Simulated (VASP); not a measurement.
Level of theory: r2SCAN meta-GGA, VASP's PBE PAW potentials (set 64) (plane waves; VASP 6.6.1).

The input files of a VASP run:

### POSCAR
```
PbI2
1.0
  2.3163240013  -4.0119910233   0.0000000000
  2.3163240013   4.0119910233   0.0000000000
  0.0000000000   0.0000000000   7.2731681757
Pb I
1 2
Cart
  2.3163240013   4.0119910233   0.0000000000
  2.3163240013   1.3373330158   1.8641556591
  2.3163240013  -1.3373330158   5.4090125166
```

INCAR:
```
! general
SYSTEM   =  PbI2
PREC     =  Accurate
ENCUT    =  520
LREAL    =  F   ! projection in real space or not
LASPH    =  T

! electronic loop
EDIFF    =  1E-6   ! SCF stop (eV)
NELM     =  100   ! most electronic steps
ALGO     =  Normal   ! blocked Davidson
LMAXMIX  =  4
LMIXTAU  =  T

! smearing
ISMEAR   =  0   ! Gaussian
SIGMA    =  0.05

! functional
METAGGA  =  R2SCAN

! ions
IBRION   =  2
NSW      =  60
ISIF     =  3   ! ions, shape and volume
EDIFFG   =  -0.02   ! ionic stop

! output
LWAVE    =  F
LCHARG   =  F
```

File KPOINTS:
```
Automatic mesh
0
Gamma
5 5 3
0 0 0
```

POTCAR, in this order: Pb_d I (PBE.64 set). Program: vasp_std.

The resulting files:

File OUTCAR:
```
 ion  position               nearest neighbor table
   1  0.000  0.000  0.000-   2 3.26   3 3.26   3 3.26   2 3.26   3 3.26   2 3.26
   2  0.333  0.667  0.256-   1 3.26   1 3.26   1 3.26
   3  0.667  0.333  0.744-   1 3.26   1 3.26   1 3.26
  LATTYP: Found a hexagonal cell.
 ALAT       =     4.6326481466
 C/A-ratio  =     1.5699806991
 Subroutine PRICEL returns:
 Original cell was already a primitive cell.
 Subroutine GETGRP returns: Found 12 space group operations
The static configuration has the point symmetry D_3d.
The dynamic configuration has the point symmetry D_3d.
 Subroutine INISYM returns: Found 12 space group operations
 Subroutine IBZKPT returns following result:
 Found     12 irreducible k-points:

 Following reciprocal coordinates:
            Coordinates               Weight
  0.000000  0.000000  0.000000      1.000000
  0.200000  0.000000  0.000000      6.000000
  0.400000 -0.000000  0.000000      6.000000
  0.200000  0.200000  0.000000      6.000000
  0.400000  0.200000  0.000000      6.000000
  0.000000  0.000000  0.333333      2.000000
  0.200000  0.000000  0.333333      6.000000
...
```

File OSZICAR:
```
       N       E                     dE             d eps       ncg     rms          rms(c)
DAV:   1     0.130639077024E+03    0.13064E+03   -0.11882E+04   432   0.138E+03
DAV:   2    -0.896198634011E+02   -0.22026E+03   -0.21487E+03   508   0.326E+02
DAV:   3    -0.112795225756E+03   -0.23175E+02   -0.22581E+02   574   0.110E+02
DAV:   4    -0.113565764483E+03   -0.77054E+00   -0.76937E+00   516   0.241E+01
DAV:   5    -0.113593155581E+03   -0.27391E-01   -0.27390E-01   586   0.451E+00    0.352E+00
DAV:   6    -0.110539683111E+03    0.30535E+01   -0.19170E+00   482   0.226E+01    0.313E+00
DAV:   7    -0.107592995294E+03    0.29467E+01   -0.78516E-01   436   0.744E+00    0.195E+00
DAV:   8    -0.107402011466E+03    0.19098E+00   -0.67336E-01   432   0.556E+00    0.418E-01
DAV:   9    -0.107653467100E+03   -0.25146E+00   -0.13678E-01   434   0.298E+00    0.436E-01
DAV:  10    -0.107670476362E+03   -0.17009E-01   -0.81803E-03   488   0.826E-01    0.348E-01
DAV:  11    -0.107676672371E+03   -0.61960E-02   -0.60366E-02   432   0.180E+00    0.227E-01
DAV:  12    -0.107681064908E+03   -0.43925E-02   -0.12058E-02   432   0.961E-01    0.102E-01
DAV:  13    -0.107689571352E+03   -0.85064E-02   -0.27819E-03   432   0.447E-01    0.834E-02
DAV:  14    -0.107686608440E+03    0.29629E-02   -0.52513E-03   436   0.639E-01    0.591E-02
DAV:  15    -0.107690181491E+03   -0.35731E-02   -0.18022E-03   436   0.396E-01    0.203E-02
DAV:  16    -0.107690446411E+03   -0.26492E-03   -0.30828E-04   440   0.158E-01    0.355E-02
DAV:  17    -0.107690611687E+03   -0.16528E-03   -0.50384E-05   448   0.711E-02    0.320E-02
DAV:  18    -0.107690621548E+03   -0.98610E-05   -0.96033E-06   436   0.324E-02    0.158E-02
DAV:  19    -0.107690613599E+03    0.79493E-05   -0.10856E-05   428   0.247E-02    0.123E-02
DAV:  20    -0.107690634749E+03   -0.21150E-04   -0.79265E-06   436   0.303E-02    0.697E-03
DAV:  21    -0.107690636530E+03   -0.17814E-05   -0.11439E-06   360   0.117E-02    0.462E-03
DAV:  22    -0.107690636975E+03   -0.44423E-06   -0.27401E-07   232   0.707E-03
   1 F= -.10769064E+03 E0= -.10769064E+03  d E =-.107691E+03
       N       E                     dE             d eps       ncg     rms          rms(c)
DAV:   1    -0.107692156404E+03   -0.15199E-02   -0.49811E-02   540   0.312E+00    0.224E-01
DAV:   2    -0.107690868543E+03    0.12879E-02   -0.25948E-03   552   0.733E-01    0.832E-02
DAV:   3    -0.107690674542E+03    0.19400E-03   -0.10167E-03   478   0.419E-01    0.273E-02
DAV:   4    -0.107690699507E+03   -0.24965E-04   -0.17251E-04   436   0.122E-01    0.194E-02
DAV:   5    -0.107690720869E+03   -0.21362E-04   -0.60058E-05   436   0.632E-02    0.146E-02
DAV:   6    -0.107690729791E+03   -0.89215E-05   -0.26090E-05   436   0.395E-02    0.283E-03
DAV:   7    -0.107690733461E+03   -0.36699E-05   -0.59351E-06   436   0.254E-02    0.196E-03
DAV:   8    -0.107690731431E+03    0.20302E-05   -0.14218E-06   340   0.116E-02    0.362E-04
DAV:   9    -0.107690733485E+03   -0.20543E-05   -0.36102E-07   244   0.640E-03    0.268E-04
DAV:  10    -0.107690732446E+03    0.10386E-05   -0.67632E-08   228   0.290E-03    0.190E-04
DAV:  11    -0.107690732907E+03   -0.46051E-06   -0.86275E-09   222   0.115E-03
   2 F= -.10769073E+03 E0= -.10769073E+03  d E =-.959322E-04
```

OUTCAR:
```
------------------------ aborting loop because EDIFF is reached ----------------------------------------
  FORCE on cell =-STRESS in cart. coord.  units (eV):
  Direction    XX          YY          ZZ          XY          YZ          ZX
  --------------------------------------------------------------------------------------
  Total       -0.0006062     -0.0006062      0.0212371      0.0000000     -0.0000000      0.0000000
  in kB       -0.0072047     -0.0072047      0.2523825      0.0000000     -0.0000000      0.0000000
  external PRESSURE =       0.0793244 kB  Pullay stress =       0.0000000 kB
  volume of cell :      134.82
      direct lattice vectors                 reciprocal lattice vectors
     2.313971444 -4.007916275  0.000000000     0.216078725 -0.124753105 -0.000000000
     2.313971444  4.007916275 -0.000000000     0.216078725  0.124753105  0.000000000
    -0.000000000 -0.000000000  7.268403327    -0.000000000  0.000000000  0.137581798
 POSITION                                       TOTAL-FORCE (eV/Angst)
 -----------------------------------------------------------------------------------
      2.31397     -4.00792      7.26840        -0.000000     -0.000000      0.000000
      2.31397      1.33597      1.86207         0.000000     -0.000000     -0.001956
      2.31397     -1.33597      5.40634        -0.000000      0.000000      0.001956
 -----------------------------------------------------------------------------------
    total drift:                               -0.000000     -0.000000      0.000000
  FREE ENERGIE OF THE ION-ELECTRON SYSTEM (eV)
  ---------------------------------------------------
  free  energy   TOTEN  =      -107.6907329068 eV

  energy  without entropy=     -107.6907329068  energy(sigma->0) =     -107.69073291

 reached required accuracy - stopping structural energy minimisation
```
(Selected blocks of OUTCAR.)

### CONTCAR
```
PbI2
   1.00000000000000
     2.3139714444879300   -4.0079162748672292    0.0000000000000000
     2.3139714444879300    4.0079162748672292   -0.0000000000000000
    -0.0000000000000000   -0.0000000000000000    7.2684033273618409
  Pb              I
     1     2
Direct
     1.0000000000000000    0.0000000000000000    1.0000000000000000
     0.3333330000000032    0.6666669999999968    0.2561863708722482
     0.6666669999999968    0.3333330000000032    0.7438136291277518
```

The compound is PbI2 in the 1T layered structure. This run relaxes it. Symmetry was kept, so distortions that lower it aren't found. The start is the result of an earlier pass.
